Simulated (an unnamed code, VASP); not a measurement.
**MgSc2C2: VASP beside the unnamed code**

The input INCAR:

```
SYSTEM = MgSc2C2
  PREC = Accurate
  ENCUT = 600
  EDIFF = 1E-7
  ISMEAR = 0
  SIGMA = 0.1
  LREAL = .False.
  LASPH = .True.
  NELM = 60
  ALGO = Normal
  ISIF = 3
  LWAVE = .False.
  LCHARG = .False.
  GGA = PE
  IBRION = 2
  NSW = 90
  EDIFFG = -0.04
```

KPOINTS

```
regular mesh
0
Gamma
  6 6 4
  0 0 0
```

POSCAR

```
MgSc2C2
1.0
    3.8264755900      0.0000000000      0.0000000000
   -1.9132378000      3.3138250700      0.0000000000
    0.0000000000      0.0000000000      6.4779070900
Mg Sc C
1 2 2
Direct
    0.0000000000      0.0000000000      0.0000000000
    0.3333333300      0.6666666700      0.6318000000
    0.6666666700      0.3333333300      0.3682000000
    0.3333333300      0.6666666700      0.2606000000
    0.6666666700      0.3333333300      0.7394000000
```

Input for the unnamed code:

```yaml
crystal:
  lattice:
    - [3.82647559, 0.0, 0.0]
    - [-1.9132378, 3.31382507, 0.0]
    - [0.0, 0.0, 6.47790709]
  atoms:
    - { symbol: Mg, position: [0.0, 0.0, 0.0] }
    - { symbol: Sc, position: [0.33333333, 0.66666667, 0.6318] }
    - { symbol: Sc, position: [0.66666667, 0.33333333, 0.3682] }
    - { symbol: C, position: [0.33333333, 0.66666667, 0.2606] }
    - { symbol: C, position: [0.66666667, 0.33333333, 0.7394] }
basis:
  ecutwfc: 420
kpoints:
  mp_grid: { grid: [6, 6, 4] }
hamiltonian:
  xc: pbe
scf:
  occupations: { method: gaussian, width: 0.1 }
  lower_state_search: "off"
output:
  forces: true
  stress: true
  eigenvalues: true
relax:
  adjacent_minimum: "off"
  f_tol: 0.04
  max_steps: 70
  cell: { stress_tol: 0.4 }
```

Change from the starting cell: species swapped into the CaZn2P2 type (P-3m1, No. 164).

Alike in both runs: task relaxation of cell and atoms; functional PBE; k mesh 6 × 6 × 4; occupations gaussian, width 0.1 eV; no spin polarisation.

```csv
,VASP,unnamed code
version,VASP 6.6.1,unnamed code
potentials or method,"VASP PAW PBE potentials, release 64 (Mg, Sc_sv, C)","scalar-relativistic, plane waves, PAW"
plane-wave cutoff (eV),600,420
valence electrons in the cell,32,40
```

|  | VASP | unnamed code | unnamed code less VASP |
| --- | --- | --- | --- |
| gap on the k mesh at the Fermi level, each at its own relaxed structure (eV) | none | none | - |
| relaxed volume (Å³/atom) | 13.54 | 13.48 | -0.069 |
| relaxed cell length with the largest relative difference (Å) | 4.970 | 4.948 | -0.0222 |
| energy change over the relaxation (meV/atom) | -255 | -253 | +2.2 |

A gap of «none» marks a metal or a gap that the smearing closes. The two sets of potentials don't hold the same shells in valence.

Caveats: the volume moved by over 15 % (VASP).

How long it took:

- unnamed code: 79 s of wall time on 1 thread of an Arm Neoverse N1, started by `dft run input.yaml --threads 1 --pin off --max-ram 2560MiB --backend cpu --events-out ev --progress --plain --runs-dir out`.

Each run was timed once on a host shared with other jobs, which can slow it. The unnamed code's time covers its whole relaxation, of 13 steps. The unnamed code was a development build.
